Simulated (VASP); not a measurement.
Method: LDA (Ceperley-Alder, Perdew-Zunger), VASP's LDA PAW potentials (set 64) (plane waves; VASP).

VASP ran on this input.

### KPOINTS
```
Automatic mesh
0
Gamma
8 8 8
0 0 0
```

### POSCAR
```
NbN
4.390
  0.0000000000   0.5000000000   0.5000000000
  0.5000000000   0.0000000000   0.5000000000
  0.5000000000   0.5000000000   0.0000000000
Nb N
1 1
Cart
  0.0020510000  -0.0037430000  -0.0013110000
  0.4979490000   0.5037430000   0.5013110000
```

### INCAR
```
ALGO=Normal
EDIFF=1E-6
ENCUT=400
ISIF=2
ISMEAR=-1
LASPH=T
LCHARG=F
LMAXMIX=4
LREAL=F
LWAVE=F
NELM=100
PREC=Accurate
SIGMA=0.1
SYSTEM=NbN
```

POTCAR, in this order: Nb_sv N (LDA.64 set). Program: vasp_std.

The run wrote:

OUTCAR:
```
 ion  position               nearest neighbor table
   1  0.993  0.004  1.000-   2 2.16   2 2.18   2 2.18   2 2.21   2 2.21   2 2.23
   2  0.507  0.496  0.500-   1 2.16   1 2.18   1 2.18   1 2.21   1 2.21   1 2.23
  LATTYP: Found a face centered cubic cell.
 ALAT       =     4.3900000000
 Subroutine PRICEL returns:
 Original cell was already a primitive cell.
 Subroutine GETGRP returns: Found  1 space group operations
The static configuration has the point symmetry C_1 .
The dynamic configuration has the point symmetry C_1 .
 Subroutine INISYM returns: Found  1 space group operations
 Subroutine IBZKPT returns following result:
 Found    260 irreducible k-points:

 Following reciprocal coordinates:
            Coordinates               Weight
  0.000000  0.000000  0.000000      1.000000
  0.125000  0.000000  0.000000      2.000000
  0.000000  0.125000  0.000000      2.000000
  0.000000  0.000000  0.125000      2.000000
  0.125000  0.125000  0.125000      2.000000
  0.250000  0.000000  0.000000      2.000000
  0.000000  0.250000  0.000000      2.000000
  0.000000  0.000000  0.250000      2.000000
  0.250000  0.250000  0.250000      2.000000
...
```

**OSZICAR**
```
       N       E                     dE             d eps       ncg     rms          rms(c)
DAV:   1     0.137928933486E+03    0.13793E+03   -0.89834E+03  6856   0.120E+03
DAV:   2    -0.183492258280E+02   -0.15628E+03   -0.15056E+03  8290   0.448E+02
DAV:   3    -0.258011413873E+02   -0.74519E+01   -0.71623E+01  9525   0.829E+01
DAV:   4    -0.262032534536E+02   -0.40211E+00   -0.40038E+00  9972   0.187E+01
DAV:   5    -0.262187184701E+02   -0.15465E-01   -0.15456E-01 10254   0.291E+00    0.128E+01
DAV:   6    -0.230455285080E+02    0.31732E+01   -0.15700E+01 10898   0.380E+01    0.483E+00
DAV:   7    -0.228576032033E+02    0.18793E+00   -0.81413E-01 10285   0.935E+00    0.291E+00
DAV:   8    -0.228315195044E+02    0.26084E-01   -0.17660E-01  9292   0.421E+00    0.824E-01
DAV:   9    -0.228282866026E+02    0.32329E-02   -0.28709E-02  9396   0.175E+00    0.453E-01
DAV:  10    -0.228279566621E+02    0.32994E-03   -0.17534E-03 10441   0.458E-01    0.142E-01
DAV:  11    -0.228278814642E+02    0.75198E-04   -0.52500E-04  9032   0.222E-01    0.395E-02
DAV:  12    -0.228278778047E+02    0.36595E-05   -0.42095E-05  8817   0.669E-02    0.724E-03
DAV:  13    -0.228278773713E+02    0.43334E-06   -0.23465E-06  6458   0.184E-02
   1 F= -.22827877E+02 E0= -.22806826E+02  d E =-.421019E-01
```

**OUTCAR**
```
------------------------ aborting loop because EDIFF is reached ----------------------------------------
  FORCE on cell =-STRESS in cart. coord.  units (eV):
  Direction    XX          YY          ZZ          XY          YZ          ZX
  --------------------------------------------------------------------------------------
  Total       -1.4363277     -1.4070211     -1.4438976      0.0131462     -0.0082967      0.0044485
  in kB     -108.8004107   -106.5804661   -109.3738286      0.9958089     -0.6284687      0.3369662
  external PRESSURE =    -108.2515685 kB  Pullay stress =       0.0000000 kB
  volume of cell :       21.15
      direct lattice vectors                 reciprocal lattice vectors
     0.000000000  2.195000000  2.195000000    -0.227790433  0.227790433  0.227790433
     2.195000000  0.000000000  2.195000000     0.227790433 -0.227790433  0.227790433
     2.195000000  2.195000000  0.000000000     0.227790433  0.227790433 -0.227790433
  FREE ENERGIE OF THE ION-ELECTRON SYSTEM (eV)
  ---------------------------------------------------
  free  energy   TOTEN  =       -22.8278773713 eV

  energy  without entropy=      -22.7857754799  energy(sigma->0) =      -22.80682643
```
(Selected blocks of OUTCAR.)

At this cut-off the stress carries a Pulay error, which pulls relaxed volumes low.

The structure is a typed NbN crystal. The cell was not relaxed at this level, atoms are displaced from their ideal sites. The k-mesh is coarse (spacing up to 0.31 per Å, 2π included), so the numbers may not be converged in it. VASP warned that the highest band is occupied, so more bands are needed.
